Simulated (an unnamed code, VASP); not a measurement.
# Cross-check of Cu (linear Cu chain) between VASP and the unnamed code, part 2 of 2

One calculation is typed for both programs; each brings its own data sets. How far apart do they land? The cell is taken from a series of runs on this material, whose earlier steps may have relaxed, scaled, displaced or heated it; both programs get it as it stands.

VASP 6.6.1 and the unnamed code.

So far: The starting structure; the unnamed code: single point, PBE, pair 1; VASP: single point, PBE, pair 1; Differences.

## (5) the unnamed code: single point, PBE, pair 2

Level of this step: the unnamed code beside VASP: Kohn-Sham DFT, plane waves, PBE (unnamed code).

A single point takes one fixed geometry, so differences don't come from the geometry; what else differs is listed under the comparison. The cell compared in this pair holds 1739.84 Å³, against 1694.84 Å³ for the pair before.

The cell is taken from a series of runs on this material, whose earlier steps may have relaxed, scaled, displaced or heated it; both programs get it as it stands.

The input, input.yaml:

```yaml
crystal:
  lattice:
    - [7.5, 0.0, 0.0]
    - [0.0, 7.5, 0.0]
    - [0.0, 0.0, 30.9304158155]
  atoms:
    - { symbol: Cu, position: [0.5, 0.5, 0.0] }
    - { symbol: Cu, position: [0.5, 0.5, 0.074442409] }
    - { symbol: Cu, position: [0.5, 0.5, 0.148884817] }
    - { symbol: Cu, position: [0.5, 0.5, 0.223327226] }
    - { symbol: Cu, position: [0.5, 0.5, 0.297769634] }
    - { symbol: Cu, position: [0.5, 0.5, 0.372212043] }
    - { symbol: Cu, position: [0.5, 0.5, 0.553345549] }
    - { symbol: Cu, position: [0.5, 0.5, 0.627787957] }
    - { symbol: Cu, position: [0.5, 0.5, 0.702230366] }
    - { symbol: Cu, position: [0.5, 0.5, 0.776672774] }
    - { symbol: Cu, position: [0.5, 0.5, 0.851115183] }
    - { symbol: Cu, position: [0.5, 0.5, 0.925557591] }
kpoints:
  mp_grid: { grid: [1, 1, 4] }
scf:
  occupations: { method: fermi_dirac, width: 0.05 }
hamiltonian:
  xc: pbe
output:
  transmission:
    e_range: [-2, 2]
    de: 0.035
    kmesh: [1, 1]
    reduced_basis: true
    leads: [[11, 0]]
  dos: { projected: true, e_range: [-4, 3] }
  write_potential: true
  write_density: true
  volumetric_format: npy
```

The run is started by

```bash
$ dft run input.yaml --threads 4 --pin off --max-ram 8192MiB --backend cpu --events-out ev --progress --plain --runs-dir out
```

Numbers of over 12 decimals in the logs are rounded to 6 here.

Log:

```text
[...]
Crystal: 12 atoms, lattice volume = 1739.836 Å³
Basis set: ecut = 420 eV, 34079 PW (Γ)
Bands: 137, of which v1, the nominal top of the filled ones, is band 114 counted from 1 (113 counted from 0)
Symmetry: 16 space group operations
[...]
k-points: 3 of 4
[...]
basis      : 497 plane waves across, 39 finite elements along
  points     : 1, standing for a mesh of 1 x 1
[...]
filled         : 52.0 meV over the level at which it is neutral
    channels       : 1.000000e0 a spin
[...]
junction   : crystal 0 to crystal 0, -0.45 to 28.17 Å
    transmission   : 1.609619e-2 a spin
[...]
conductance    : 2.2274e12 S/m² at 300 K (2.2530e12 on every other energy)
[...]
resistance     : 4.4220e-1 Ω µm² beyond half of each lead's own
[key lines of the parts left out:]
SCF converged after 18 iterations
Free energy (F): -79477.279078 eV
Fermi energy:    -3.352713 eV
```

Wall time 58 s (4 threads of Intel Xeon Platinum 8259CL at 2.50GHz (Skylake/Cascade Lake), shared host); peak memory 3.3 GiB.

## (6) VASP: single point, PBE, pair 2

The same cell, functional, mesh and smearing now go to VASP, with its own data sets.

The input, INCAR:

```
SYSTEM = Cu
PREC = Accurate
ENCUT = 520
EDIFF = 1E-06
NELM = 120
ISMEAR = -1
SIGMA = 0.05
LREAL = .FALSE.
ALGO = Normal
GGA = PE
NBANDS = 81
LASPH = .TRUE.
LORBIT = 11
LWAVE = .FALSE.
LCHARG = .FALSE.
ISIF = 2
GGA_COMPAT = .FALSE.
EFERMI = MIDGAP
KPAR = 2
```

The input, POSCAR:

```
Cu
1.0
    7.5000000000      0.0000000000      0.0000000000
    0.0000000000      7.5000000000      0.0000000000
    0.0000000000      0.0000000000     30.9304158155
Cu
12
Direct
    0.5000000000      0.5000000000      0.0000000000
    0.5000000000      0.5000000000      0.0744424085
    0.5000000000      0.5000000000      0.1488848170
    0.5000000000      0.5000000000      0.2233272255
    0.5000000000      0.5000000000      0.2977696340
    0.5000000000      0.5000000000      0.3722120425
    0.5000000000      0.5000000000      0.5533455485
    0.5000000000      0.5000000000      0.6277879570
    0.5000000000      0.5000000000      0.7022303655
    0.5000000000      0.5000000000      0.7766727740
    0.5000000000      0.5000000000      0.8511151825
    0.5000000000      0.5000000000      0.9255575910
```

The input, KPOINTS:

```
Automatic mesh
0
Gamma
1 1 4
0 0 0
```

Potentials, in the order of the species: Cu (PBE family, release 64).

The run is started by

```bash
$ mpirun -np 2 vasp_std
```

Log:

```text
[... set-up lines as in an earlier step ...]
 entering main loop
       N       E                     dE             d eps       ncg     rms          rms(c)
DAV:   1     0.899686059426E+03    0.89969E+03   -0.40580E+04   486   0.123E+03
DAV:   2     0.259454264843E+02   -0.87374E+03   -0.82187E+03   486   0.323E+02
DAV:   3    -0.198260285795E+02   -0.45771E+02   -0.43687E+02   644   0.873E+01
DAV:   4    -0.224709090227E+02   -0.26449E+01   -0.25877E+01   652   0.365E+01
[...]
DAV:  24    -0.203029071635E+02   -0.14007E-04   -0.49229E-06   508   0.329E-02    0.316E-03
DAV:  25    -0.203029095711E+02   -0.24077E-05   -0.90114E-07   364   0.264E-02    0.176E-03
DAV:  26    -0.203029102621E+02   -0.69095E-06   -0.84079E-07   340   0.843E-03
   1 F= -.20302910E+02 E0= -.20207865E+02  d E =-.190090E+00
```

Parts of OUTCAR (step 6):

```text
  Total       -1.1961388     -1.1961388     -0.5545738      0.0000000      0.0000000      0.0000000
  in kB       -1.1014984     -1.1014984     -0.5106951      0.0000000      0.0000000      0.0000000
  external PRESSURE =      -0.9045639 kB  Pullay stress =       0.0000000 kB

 POSITION                                       TOTAL-FORCE (eV/Angst)
 -----------------------------------------------------------------------------------
      3.75000      3.75000      0.00000         0.000000     -0.000000      0.040607
      3.75000      3.75000      2.30253         0.000000     -0.000000     -0.054066
      3.75000      3.75000      4.60507         0.000000     -0.000000      0.088959
      3.75000      3.75000      6.90760         0.000000     -0.000000     -0.151771
      3.75000      3.75000      9.21014         0.000000      0.000000      0.395834
      3.75000      3.75000     11.51267         0.000000     -0.000000     -0.263530
      3.75000      3.75000     17.11521         0.000000      0.000000      0.263530
      3.75000      3.75000     19.41774        -0.000000     -0.000000     -0.395834
      3.75000      3.75000     21.72028         0.000000     -0.000000      0.151771
      3.75000      3.75000     24.02281         0.000000     -0.000000     -0.088959
      3.75000      3.75000     26.32535         0.000000      0.000000      0.054066
      3.75000      3.75000     28.62788         0.000000      0.000000     -0.040607
 -----------------------------------------------------------------------------------
    total drift:                                0.000000      0.000000      0.000073

  FREE ENERGIE OF THE ION-ELECTRON SYSTEM (eV)
  ---------------------------------------------------
  free  energy   TOTEN  =       -20.3029102621 eV

  energy  without entropy=      -20.1128202987  energy(sigma->0) =      -20.20786528

[... 1 part as in an earlier step ...]

[... 2 further parts left out ...]
[key lines of the parts left out:]
E-fermi :  -4.0879
```

## (7) Side by side

What differs besides the data sets and the points named for the pairs above, as far as they apply: the data sets hold 228 valence electrons in the unnamed code (on its default PAW (the set named soft_2) files) and 132 in VASP. Total energies have different zeros and are not compared.

Compared:

| quantity | unnamed code | VASP | difference |
| --- | --- | --- | --- |
| gap on the k mesh (eV) | 0.112 | 0.126 | -0.014 |

A gap on the mesh is an upper bound, since the band edges may lie between its points.

## (8) VASP: single point, PBE, pair 3

With cell and atoms fixed, the geometry can't cause a difference; cores, projectors, grids and the points listed under the comparison can. The cell compared in this pair holds 1790.46 Å³, against 1739.84 Å³ for the pair before.

INCAR is that of step 6.

The input, POSCAR:

```
Cu
1.0
    7.5000000000      0.0000000000      0.0000000000
    0.0000000000      7.5000000000      0.0000000000
    0.0000000000      0.0000000000     31.8304158155
Cu
12
Direct
    0.5000000000      0.5000000000      0.0000000000
    0.5000000000      0.5000000000      0.0723375610
    0.5000000000      0.5000000000      0.1446751225
    0.5000000000      0.5000000000      0.2170126840
    0.5000000000      0.5000000000      0.2893502450
    0.5000000000      0.5000000000      0.3616878060
    0.5000000000      0.5000000000      0.5659746330
    0.5000000000      0.5000000000      0.6383121940
    0.5000000000      0.5000000000      0.7106497550
    0.5000000000      0.5000000000      0.7829873165
    0.5000000000      0.5000000000      0.8553248780
    0.5000000000      0.5000000000      0.9276624390
```

KPOINTS is that of step 6.

The run is started by

```bash
$ mpirun -np 2 vasp_std
```

Log:

```text
[... set-up lines as in an earlier step ...]
 entering main loop
       N       E                     dE             d eps       ncg     rms          rms(c)
DAV:   1     0.900304794909E+03    0.90030E+03   -0.40320E+04   486   0.123E+03
DAV:   2     0.262936244922E+02   -0.87401E+03   -0.82154E+03   486   0.325E+02
DAV:   3    -0.199482605084E+02   -0.46242E+02   -0.44147E+02   660   0.873E+01
DAV:   4    -0.224695705808E+02   -0.25213E+01   -0.24686E+01   612   0.360E+01
[...]
DAV:  25    -0.202999097468E+02   -0.69406E-05   -0.19931E-06   466   0.202E-02    0.112E-03
DAV:  26    -0.202999116087E+02   -0.18619E-05   -0.55058E-07   314   0.150E-02    0.128E-03
DAV:  27    -0.202999122974E+02   -0.68876E-06   -0.45971E-07   337   0.874E-03
   1 F= -.20299912E+02 E0= -.20204704E+02  d E =-.190417E+00
```

Hardware: 2 MPI ranks of AMD EPYC 9R45 (Zen 5), shared host.

From OUTCAR (step 8):

```text
  Total       -1.1852171     -1.1852171     -0.5065299      0.0000000      0.0000000      0.0000000
  in kB       -1.0605805     -1.0605805     -0.4532635      0.0000000      0.0000000      0.0000000
  external PRESSURE =      -0.8581415 kB  Pullay stress =       0.0000000 kB

 POSITION                                       TOTAL-FORCE (eV/Angst)
 -----------------------------------------------------------------------------------
      3.75000      3.75000      0.00000         0.000000      0.000000      0.042611
      3.75000      3.75000      2.30253         0.000000      0.000000     -0.053613
      3.75000      3.75000      4.60507        -0.000000     -0.000000      0.088432
      3.75000      3.75000      6.90760         0.000000      0.000000     -0.153640
      3.75000      3.75000      9.21014         0.000000      0.000000      0.400883
      3.75000      3.75000     11.51267        -0.000000     -0.000000     -0.272601
      3.75000      3.75000     18.01521         0.000000     -0.000000      0.272601
      3.75000      3.75000     20.31774         0.000000      0.000000     -0.400883
      3.75000      3.75000     22.62028         0.000000      0.000000      0.153640
      3.75000      3.75000     24.92281         0.000000      0.000000     -0.088432
      3.75000      3.75000     27.22535         0.000000      0.000000      0.053613
      3.75000      3.75000     29.52788         0.000000      0.000000     -0.042611
 -----------------------------------------------------------------------------------
    total drift:                                0.000000      0.000000     -0.000174

  FREE ENERGIE OF THE ION-ELECTRON SYSTEM (eV)
  ---------------------------------------------------
  free  energy   TOTEN  =       -20.2999122974 eV

  energy  without entropy=      -20.1094956394  energy(sigma->0) =      -20.20470397

[... 1 part as in an earlier step ...]

[... 2 further parts left out ...]
[key lines of the parts left out:]
E-fermi :  -4.0967
```

## (9) the unnamed code: single point, PBE, pair 3

The same cell, functional, mesh and smearing now go to the unnamed code, which takes its cutoff from its data sets.

The cell is taken from a series of runs on this material, whose earlier steps may have relaxed, scaled, displaced or heated it; both programs get it as it stands.

input.yaml, the sections that differ from step 5:

```yaml
crystal:
  lattice:
    - [7.5, 0.0, 0.0]
    - [0.0, 7.5, 0.0]
    - [0.0, 0.0, 31.8304158155]
  atoms:
    - { symbol: Cu, position: [0.5, 0.5, 0.0] }
    - { symbol: Cu, position: [0.5, 0.5, 0.072337561] }
    - { symbol: Cu, position: [0.5, 0.5, 0.144675122] }
    - { symbol: Cu, position: [0.5, 0.5, 0.217012684] }
    - { symbol: Cu, position: [0.5, 0.5, 0.289350245] }
    - { symbol: Cu, position: [0.5, 0.5, 0.361687806] }
    - { symbol: Cu, position: [0.5, 0.5, 0.565974633] }
    - { symbol: Cu, position: [0.5, 0.5, 0.638312194] }
    - { symbol: Cu, position: [0.5, 0.5, 0.710649755] }
    - { symbol: Cu, position: [0.5, 0.5, 0.782987316] }
    - { symbol: Cu, position: [0.5, 0.5, 0.855324878] }
    - { symbol: Cu, position: [0.5, 0.5, 0.927662439] }
# kpoints, scf, hamiltonian, output: as in step 5
```

The run is started by

```bash
$ dft run input.yaml --threads 4 --pin off --max-ram 8192MiB --backend cpu --events-out ev --progress --plain --runs-dir out
```

Log:

```text
[...]
Crystal: 12 atoms, lattice volume = 1790.461 Å³
Basis set: ecut = 420 eV, 35075 PW (Γ)
Bands: 137, of which v1, the nominal top of the filled ones, is band 114 counted from 1 (113 counted from 0)
Symmetry: 16 space group operations
[...]
k-points: 3 of 4
[...]
basis      : 497 plane waves across, 40 finite elements along
  points     : 1, standing for a mesh of 1 x 1
[...]
filled         : 52.0 meV over the level at which it is neutral
    channels       : 1.000000e0 a spin
[...]
junction   : crystal 0 to crystal 0, -0.45 to 29.07 Å
    transmission   : 2.394084e-3 a spin
[...]
conductance    : 3.3140e11 S/m² at 300 K (3.3553e11 on every other energy)
[...]
resistance     : 3.0107e0 Ω µm² beyond half of each lead's own
[key lines of the parts left out:]
SCF converged after 18 iterations
Free energy (F): -79477.275998 eV
Fermi energy:    -3.382658 eV
```

The job ended after 65 s (4 threads of Intel Xeon Platinum 8259CL at 2.50GHz (Skylake/Cascade Lake), shared host; peak memory 3.4 GiB).

## (10) Side by side

What differs besides the data sets and the points named for the pairs above, as far as they apply: the data sets hold 228 valence electrons in the unnamed code (on its default PAW (the set named soft_2) files) and 132 in VASP. Total energies have different zeros and are not compared.

Compared:

| quantity | unnamed code | VASP | difference |
| --- | --- | --- | --- |
| gap on the k mesh (eV) | 0.122 | 0.137 | -0.014 |

A gap on the mesh is an upper bound, since the band edges may lie between its points.

## (11) Results

- difference in gap on the k mesh (single point, PBE, pair 1): -0.014 eV
- difference in gap on the k mesh (single point, PBE, pair 2): -0.014 eV
- difference in gap on the k mesh (single point, PBE, pair 3): -0.014 eV

In words: The difference in gap on the k mesh is -0.014 eV (single point, PBE, pair 3), within the 0.08 eV picked in this series as the mark of a large difference. The data sets hold unlike numbers of valence electrons (228 in the unnamed code and 132 in VASP), so part of the differences may come from the potentials. 1 further pair of this series is not shown here. How closely two codes agree says nothing of how well the functional describes the real material.

[Lines on the potential files, build, host, timing and source positions are cut from VASP's logs without a mark.]

[Logs are printed without paths, hosts, clocks, repeated set-up lines and the standing remarks that a program may print on its own settings, such as how far it seeks lower states.]

[Hosts, paths, dates, database ids (printed as entryN), source tags and the programs' standing remarks are cut or masked in the printed files.]

[VASP runs that did not converge can be left out without a line of their own.]
